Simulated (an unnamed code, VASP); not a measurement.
## MoS2: VASP beside the unnamed code

Aim: how closely do two programs agree when they are given the same cell, functional and k mesh? Of the first pair: The structure shown is the end of the unnamed-code relaxation below.

Program: the unnamed code. Level of theory: plane waves, with VASP 6.6.1 beside it; PBEsol. Results are calculated unless marked as measured.

### Step 1. Set-up

The cell holds 9 atoms: 3 Mo and 6 S. Cell: a = 5.536 Å, b = 5.536 Å, c = 29.504 Å, α = 90.0°, β = 90.0°, γ = 60.0°. It derives from MoS2. Vacuum lies along c.

### Step 2. The unnamed code: relaxation, PBEsol

The unnamed code runs on its PAW soft_1 files.

This run makes the geometry at which the two programs are then compared.

Input file input.yaml:

```yaml
crystal:
  lattice:
    - [1.0e-10, -5.5361625348, 0.0]
    - [-4.7944573946, -2.7680812675, 0.0]
    - [0.0, 0.0, -29.504]
  atoms:
    - { symbol: Mo, position: [0.2808653922, 0.3333365894, 0.6619558891] }
    - { symbol: Mo, position: [0.0524646851, -0.0524679411, 0.6619558891] }
    - { symbol: Mo, position: [0.6666699227, 0.7191313517, 0.6619558891] }
    - { symbol: S, position: [0.3518949784, 0.6481034131, 0.6088276905] }
    - { symbol: S, position: [0.9814367464, 0.3333349418, 0.6088276905] }
    - { symbol: S, position: [0.6666682752, 1.018561645, 0.6088276905] }
    - { symbol: S, position: [0.6666666667, 0.3333333333, 0.7020442524] }
    - { symbol: S, position: [0.3333333333, 0.0, 0.7175853776] }
    - { symbol: S, position: [0.0, 0.6666666667, 0.7175859413] }
  periodic: [true, true, false]
kpoints:
  mp_grid: { grid: [6, 6, 1] }
hamiltonian:
  xc: pbesol
  pseudopotentials: { kind: paw, paw: { folder: soft_1 }, xc_functional: pbe }
scf:
  occupations: { method: fixed }
output:
  forces: true
  stress: true
  eigenvalues: true
relax:
  adjacent_minimum: "off"
  f_tol: 0.001
  max_steps: 60
  cell: { stress_2d_tol: 0.002 }
```

Run with:

```sh
> dft run input.yaml --threads 4 --pin off --max-ram 16384MiB --backend cpu --events-out ev --progress --plain --runs-dir out
```

Numbers of over 12 decimals in the logs are rounded to 6 here.

The program printed:

```text
Warning: the atoms were moved onto the symmetric positions of the space group found under crystal.symmetry.tolerance 1.0e-5 (fractional; no operation is sought that the atoms, as they stand in a round, miss by more than twice it, and no atom is moved by as much as it), and the run uses the moved positions. Before a round's move an operation carried an atom to 3.12e-5 Å from where it should land, the largest such dist [...]
Engine: dft, aarch64-unknown-linux-gnu
Pseudopotentials: kind: paw
Pseudopotential: Mo, paw, valence charge 14, recommended cutoff 420 eV (normal), soft_1/Mo.paw
Pseudopotential: S, paw, valence charge 6, recommended cutoff 420 eV (normal), soft_1/S.paw
Functional definition: PBEsol
  exchange = pbesol_x
  correlation = pbesol_c
Crystal: 9 atoms, lattice volume = 783.122 Å³
Basis set: ecut = 420 eV, 15315 PW (Γ), exchange–correlation on 80×80×400 points (8 copies of the dense FFT grid, shifted against one another)
Bands: 48, of which v1, the nominal top of the filled ones, is band 39 counted from 1 (38 counted from 0)
Symmetry: 6 space group operations
Space group: P31m (ITA 157), of the structure as read, at distance tolerance 9.2e-5 Å
k-points: 7 of 36 (time reversal used)
Non-local potential: Mo, projectors of the file, l = 0: 3, l = 1: 2, l = 2: 2, l = 3: 1
Non-local potential: S, projectors of the file, l = 0: 2, l = 1: 2, l = 2: 1
PAW form: soft (Blöchl's): semilocal exchange-correlation on the pseudo side does not see the compensation charge
PAW frozen core: Mo, regenerated for the run's functional, and the local potential with it (the file was generated under x = pbe(κ = 0.804, μ = 0.219515), c = pbe(β = 0.066725))
PAW frozen core: S, regenerated for the run's functional, and the local potential with it (the file was generated under x = pbe(κ = 0.804, μ = 0.219515), c = pbe(β = 0.066725))
PAW one-centre angular grid: Mo, 590 points (default); XC on 64 Gauss nodes
PAW one-centre angular grid: S, 110 points (default); XC on 64 Gauss nodes
Initial density: superposition of atomic densities (neutral atoms: chi_scale 0, normalization atom)
[...]
SCF iter   7: F=-20008.752599 eV  HF=-20008.752599 eV  |F-HF|=1.46e-11  |Δ(HF+E_count)|=    0.00e0  Δρ=4.27e-8  dr2=7.15e-11  ethr=1.00e-12  ⟨swp⟩=11.9  Hψ=2201  notcnv=0
SCF 2 converged in 7 iterations: F = -20008.752599 eV  dr2 = 7.15e-11
  greatest PAW one-centre occupation: 0.999 electrons in one spin orbital (limit 2), on the Mo atom at site 2 (counted from 0), in its partial waves of l = 0
relax step   2: F+E_penalty+E_count = -20008.75259890 eV  Δ(F+E_penalty+E_count) = -1.402e-6 eV  max|allowed force component| = 5.881e-4 eV/Å  Δτ_max = 0.0002 Å  P = +0.000 N/m  Ω = 783.087 Å³  energy of the carried Pulay correction = +1.305e-6 eV  fix = [c, alpha, beta]  reactions: c +0.000 N/m  (7 SCF iters, dr2 threshold 8.66e-11 eV, accepted)
Initial wavefunctions: pseudopotential atomic-orbital guess (no wavefunctions were taken with the density)
iter 1 solved again at ethr=6.30e-7 eV; its pass at ethr=3.10e-3 eV (dr2=4.91e-4 eV) is discarded
SCF iter   1: F=—  HF=-20008.752776 eV  |F-HF|=—  |Δ(HF+E_count)|=         —  Δρ=2.22e-6  dr2=1.06e-7  ethr=6.30e-7  ⟨swp⟩=6.0  Hψ=3528  notcnv=0  defer=48
eigensolver tolerance schedule: the retry pair's looser diagonalisation over-reported the residual by 4613.57 of it (diagonalisation noise at 14.93 of the residual, at the tolerance the schedule requests for it); recorded, not acted on — ethr = c·dr2/N_el stays at c = 1.0e-1
preconditioner: auto → Resta (q_TF=auto, 1.858 Å⁻¹)  ε∞=2.7  [insulator: Δε(μ)=0.836 eV  Ē_g=7.492 eV  n_scr=94 (ndim 8)  ℏωp=9.8 eV  f_vac=0.765  ε∞_Penn≈2.7  vacuum switching on, ρ_ref=4.1e-3 e/Å³]
SCF iter   2: F=—  HF=-20008.752599 eV  |F-HF|=—  |Δ(HF+E_count)|=   1.77e-4  Δρ=2.48e-6  dr2=2.00e-7  ethr=1.36e-10  ⟨swp⟩=6.0  Hψ=1382  notcnv=0  defer=48
SCF iter   3: F=—  HF=-20008.752599 eV  |F-HF|=—  |Δ(HF+E_count)|=   2.66e-8  Δρ=1.12e-6  dr2=1.81e-8  ethr=1.36e-10  ⟨swp⟩=2.7  Hψ=511  notcnv=0  defer=48
SCF iter   4: F=—  HF=-20008.752599 eV  |F-HF|=—  |Δ(HF+E_count)|=   2.30e-9  Δρ=7.84e-7  dr2=1.50e-8  ethr=2.32e-11  ⟨swp⟩=3.0  Hψ=559  notcnv=0  defer=48
SCF iter   5: F=—  HF=-20008.752599 eV  |F-HF|=—  |Δ(HF+E_count)|=   2.15e-9  Δρ=5.46e-7  dr2=6.80e-9  ethr=1.92e-11  ⟨swp⟩=2.1  Hψ=439  notcnv=0  defer=48
SCF iter   6: F=—  HF=-20008.752599 eV  |F-HF|=—  |Δ(HF+E_count)|=  5.86e-10  Δρ=3.69e-7  dr2=2.65e-9  ethr=8.72e-12  ⟨swp⟩=2.0  Hψ=477  notcnv=0  defer=48
SCF iter   7: F=—  HF=-20008.752599 eV  |F-HF|=—  |Δ(HF+E_count)|=  6.18e-11  Δρ=3.29e-7  dr2=2.42e-9  ethr=3.40e-12  ⟨swp⟩=1.7  Hψ=412  notcnv=0  defer=48
SCF iter   8: F=—  HF=-20008.752599 eV  |F-HF|=—  |Δ(HF+E_count)|=  3.49e-10  Δρ=2.64e-7  dr2=1.66e-9  ethr=3.10e-12  ⟨swp⟩=1.7  Hψ=395  notcnv=0  defer=48
SCF iter   9: F=—  HF=-20008.752599 eV  |F-HF|=—  |Δ(HF+E_count)|=  1.89e-10  Δρ=1.33e-7  dr2=4.19e-10  ethr=2.13e-12  ⟨swp⟩=2.3  Hψ=506  notcnv=0  defer=48
SCF iter  10: F=—  HF=-20008.752599 eV  |F-HF|=—  |Δ(HF+E_count)|=  1.38e-10  Δρ=1.23e-8  dr2=2.39e-12  ethr=5.37e-13 (applied; sched 1.00e-12)  ⟨swp⟩=3.1  Hψ=594  notcnv=0  defer=48
SCF iter  11: F=—  HF=-20008.752599 eV  |F-HF|=—  |Δ(HF+E_count)|=  3.64e-11  Δρ=9.21e-9  dr2=2.05e-12  ethr=3.06e-15 (applied; sched 1.00e-12)  ⟨swp⟩=4.3  Hψ=930  notcnv=0  defer=48
SCF iter  12: F=-20008.752599 eV  HF=-20008.752599 eV  |F-HF|=2.18e-11  |Δ(HF+E_count)|=  2.91e-11  Δρ=1.92e-9  dr2=4.11e-14  ethr=1.00e-12  ⟨swp⟩=22.9  Hψ=2796  notcnv=0
SCF 3 converged in 12 iterations: F = -20008.752599 eV  dr2 = 4.11e-14
relax step   3: F+E_penalty+E_count = -20008.75259890 eV  Δ(F+E_penalty+E_count) = +5.821e-11 eV  max|allowed force component| = 5.885e-4 eV/Å  Δτ_max = 0.0000 Å  P = +0.000 N/m  Ω = 783.087 Å³  fix = [c, alpha, beta]  reactions: c +0.000 N/m  stress off target by 1.68e-4 N/m on what of the cell is left free  SCF on the basis re-selected at this cell (its energy is not comparable with the rows above)  (12 SCF iters)
basis re-selected at this cell: Δ(F+E_penalty+E_count) = +5.821e-11 eV, ΔP = -0.000 N/m vs the last step (what re-selecting the basis moved, of the pressure what is left beyond the Pulay correction that the steps carried, after the strain that the cell walked since its last selection, with what the two solves' SCF thresholds leave and, on support functions, any second-order correction that the steps lacked; it is no  [...]
SCF converged after 12 iterations
Free energy (F): -20008.752599 eV
Harris-Foulkes:  -20008.752599 eV  (|F-HF|=2.18e-11)
Internal energy: -20008.752599 eV  (E = F + TS)
E sigma→0 (E₀):  -20008.752599 eV
Fermi energy:    -5.860614 eV
--- Per-component energies (eV) ---
  E_band       = -1726.631312
  E_kinetic    = 1902.502575
  E_local      = -129196.794214  (includes V_loc(G=0)·N_el)
  E_nonlocal   = 658.064284
  E_hartree    = 63301.495138
  E_xc         = -1053.977359
  E_vxc        = -1153.443487  (∫ρ·V_xc dr)
  E_paw        = -13016.151742  (= ΣΔE_a)
  E_vpaw       = -539.950843  (= ΣTr[D̂ρ^β])
  E_aug_tail   = 0.000138  (compensation charges beyond the density's cutoff)
  E_ewald      = 57395.108985
  E_core_change = 0.999596  (= ΣΔE_core)
  E_smearing   = -0.000000  (= −TS)
  E_closure    = 0.000000  (closes the sum)
  Σ components = -20008.752599   (vs F -20008.752599, Δ=0.00e0)
--- Forces (eV/Å), atoms counted from 1 ---
  atom   1  Mo    -0.00000000     0.00030224    -0.00001138
  atom   2  Mo     0.00026175    -0.00015112    -0.00001138
  atom   3  Mo    -0.00026175    -0.00015112    -0.00001138
  atom   4  S      0.00050964    -0.00029424    -0.00024904
  atom   5  S     -0.00000000     0.00058848    -0.00024904
  atom   6  S     -0.00050964    -0.00029424    -0.00024904
  atom   7  S      0.00000000    -0.00000000     0.00056363
  atom   8  S      0.00000000     0.00000000     0.00010889
  atom   9  S      0.00000000    -0.00000000     0.00010889
  max |Σ_I F_I| component: 1.60e-7 eV/Å
--- 2D stress c σ (N/m, compression-positive) ---
        0.000168      -0.000000       0.000000
        0.000000       0.000168       0.000000
        0.000000       0.000000       0.000000
  P = ½ c Tr σ = 0.0002 N/m
--- Band table (eV; the first three rows and the last of 7) ---
  k-point 0: bands = [... 35 lower, -6.3341, -6.2738, -5.8606, -5.8606, -5.0250, -4.5924, -4.5924, -4.0287, ... 5 higher]
  k-point 1: bands = [... 35 lower, -6.5432, -6.3222, -6.1345, -5.9157, -5.0105, -4.4886, -4.3854, -3.9263, ... 5 higher]
  k-point 2: bands = [... 35 lower, -6.6281, -6.5512, -6.3462, -6.0342, -4.7774, -4.3143, -4.2390, -3.7812, ... 5 higher]
  k-point 6: bands = [... 35 lower, -7.1998, -6.7936, -6.7936, -6.1219, -4.3933, -4.3933, -4.2829, -3.4991, ... 5 higher]
--- Relaxed structure (2 steps of the walk, 2 accepted, 1 SCFs on fresh bases) ---
  F+E_penalty+E_count = -20008.75259890 eV   max|allowed force component| = 5.885e-4 eV/Å   (the final SCF, on the basis selected at the relaxed cell)
  cell:  # Å, volume = 783.0875 Å³
    - [1.0773281220074344e-10, -5.536042, 0]
    - [-4.794353, -2.768021, 0]
    - [0, 0, -29.504]
  atoms:
    - { symbol: Mo, position: [0.280887, 0.333333, 0.661956] }
    - { symbol: Mo, position: [0.052446, -0.052446, 0.661956] }
    - { symbol: Mo, position: [0.666667, 0.719113, 0.661956] }
    - { symbol: S, position: [0.351877, 0.648123, 0.608825] }
    - { symbol: S, position: [0.981456, 0.333333, 0.608825] }
    - { symbol: S, position: [0.666667, 1.018544, 0.608825] }
    - { symbol: S, position: [0.666667, 0.333333, 0.702052] }
    - { symbol: S, position: [0.333333, -1.4390837713177107e-17, 0.717587] }
    - { symbol: S, position: [0, 0.666667, 0.717587] }
```

The job ended after 31 s (4 threads of Arm Neoverse V1, shared host; peak memory 1.2 GiB).

(Part 1 of 3 ends here.)

[Lines on the potential files, build, host, timing and source positions are cut from VASP's logs without a mark.]

[Logs are printed without paths, hosts, clocks, repeated set-up lines and the standing remarks that a program may print on its own settings, such as how far it seeks lower states.]

[Hosts, paths, dates, database ids (printed as entryN), source tags and the programs' standing remarks are cut or masked in the printed files.]

[VASP runs that did not converge can be left out without a line of their own.]
